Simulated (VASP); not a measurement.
Computed with PBE GGA, VASP's PBE PAW potentials (set 64) (plane waves; VASP).

A VASP calculation is set up with these files.

KPOINTS:
```
Automatic mesh
0
Gamma
13 13 13
0 0 0
```

### INCAR
```
# general
SYSTEM  = NbC
PREC    = Accurate
ENCUT   = 800
LREAL   = .FALSE.
LASPH   = .TRUE.

# electronic loop
EDIFF   = 1E-6
NELM    = 100
ALGO    = Normal
LMAXMIX = 4

# smearing
ISMEAR  = 1
SIGMA   = 0.1

# functional
GGA     = PE

# ions
ISIF    = 2

# output
LWAVE   = .FALSE.
LCHARG  = .FALSE.
```

### POSCAR
```
NbC
1
    0.0000000000     2.2350000000     2.2350000000
    2.2350000000     0.0000000000     2.2350000000
    2.2350000000     2.2350000000     0.0000000000
Nb C
1 1
Direct
  0.0000000000   0.0000000000   0.0000000000
  0.5000000000   0.5000000000   0.5000000000
```

POTCAR, in this order: Nb_sv C (PBE.64 set). Program: vasp_std.

The resulting files:

**OUTCAR**
```
 ion  position               nearest neighbor table
   1  0.000  0.000  0.000-   2 2.23   2 2.23   2 2.23   2 2.23   2 2.23   2 2.23
   2  0.500  0.500  0.500-   1 2.23   1 2.23   1 2.23   1 2.23   1 2.23   1 2.23
  LATTYP: Found a face centered cubic cell.
 ALAT       =     4.4700000000
 Subroutine PRICEL returns:
 Original cell was already a primitive cell.
 Subroutine GETGRP returns: Found 48 space group operations
The static configuration has the point symmetry O_h .
The dynamic configuration has the point symmetry O_h .
 Subroutine INISYM returns: Found 48 space group operations
 Subroutine IBZKPT returns following result:
 Found     84 irreducible k-points:

 Following reciprocal coordinates:
            Coordinates               Weight
  0.000000  0.000000  0.000000      1.000000
  0.076923  0.000000  0.000000      8.000000
  0.153846  0.000000  0.000000      8.000000
  0.230769  0.000000  0.000000      8.000000
  0.307692  0.000000  0.000000      8.000000
  0.384615  0.000000  0.000000      8.000000
  0.461538  0.000000  0.000000      8.000000
  0.076923  0.076923  0.000000      6.000000
  0.153846  0.076923  0.000000     24.000000
...
```

### OSZICAR
```
       N       E                     dE             d eps       ncg     rms          rms(c)
DAV:   1     0.204402319114E+03    0.20440E+03   -0.11801E+04  2016   0.200E+03
DAV:   2    -0.929164127185E+01   -0.21369E+03   -0.20567E+03  2140   0.597E+02
DAV:   3    -0.233734063309E+02   -0.14082E+02   -0.13176E+02  2964   0.123E+02
DAV:   4    -0.242864768623E+02   -0.91307E+00   -0.90486E+00  3128   0.299E+01
DAV:   5    -0.243200269886E+02   -0.33550E-01   -0.33525E-01  3016   0.513E+00    0.131E+01
DAV:   6    -0.206798946672E+02    0.36401E+01   -0.19373E+01  3160   0.395E+01    0.390E+00
DAV:   7    -0.205543175853E+02    0.12558E+00   -0.77664E-01  2952   0.992E+00    0.233E+00
DAV:   8    -0.205513384827E+02    0.29791E-02   -0.11145E-01  3116   0.412E+00    0.696E-01
DAV:   9    -0.205492679414E+02    0.20705E-02   -0.15878E-02  2876   0.135E+00    0.336E-01
DAV:  10    -0.205496602799E+02   -0.39234E-03   -0.12627E-03  3088   0.477E-01    0.759E-02
DAV:  11    -0.205496297402E+02    0.30540E-04   -0.23918E-04  2872   0.124E-01    0.209E-02
DAV:  12    -0.205496306608E+02   -0.92058E-06   -0.14161E-05  3084   0.500E-02    0.636E-03
DAV:  13    -0.205496303871E+02    0.27374E-06   -0.55152E-07  1712   0.120E-02
   1 F= -.20549630E+02 E0= -.20549780E+02  d E =0.450072E-03
```

File OUTCAR:
```
------------------------ aborting loop because EDIFF is reached ----------------------------------------
  FORCE on cell =-STRESS in cart. coord.  units (eV):
  Direction    XX          YY          ZZ          XY          YZ          ZX
  --------------------------------------------------------------------------------------
  Total        0.3369242      0.3369242      0.3369242     -0.0000000     -0.0000000      0.0000000
  in kB       24.1757661     24.1757661     24.1757661     -0.0000000     -0.0000000      0.0000000
  external PRESSURE =      24.1757661 kB  Pullay stress =       0.0000000 kB
  volume of cell :       22.33
      direct lattice vectors                 reciprocal lattice vectors
     0.000000000  2.235000000  2.235000000    -0.223713647  0.223713647  0.223713647
     2.235000000  0.000000000  2.235000000     0.223713647 -0.223713647  0.223713647
     2.235000000  2.235000000  0.000000000     0.223713647  0.223713647 -0.223713647
  FREE ENERGIE OF THE ION-ELECTRON SYSTEM (eV)
  ---------------------------------------------------
  free  energy   TOTEN  =       -20.5496303871 eV

  energy  without entropy=      -20.5500804592  energy(sigma->0) =      -20.54978041
```
(Selected blocks of OUTCAR.)

The compound is NbC in the rock salt structure. The cell was not relaxed at this level. The run is one of a series of settings (ENCUT = 800 against the base run), some of them coarse on purpose. The electron count is odd and the run is not spin-polarised, which forces a metal.
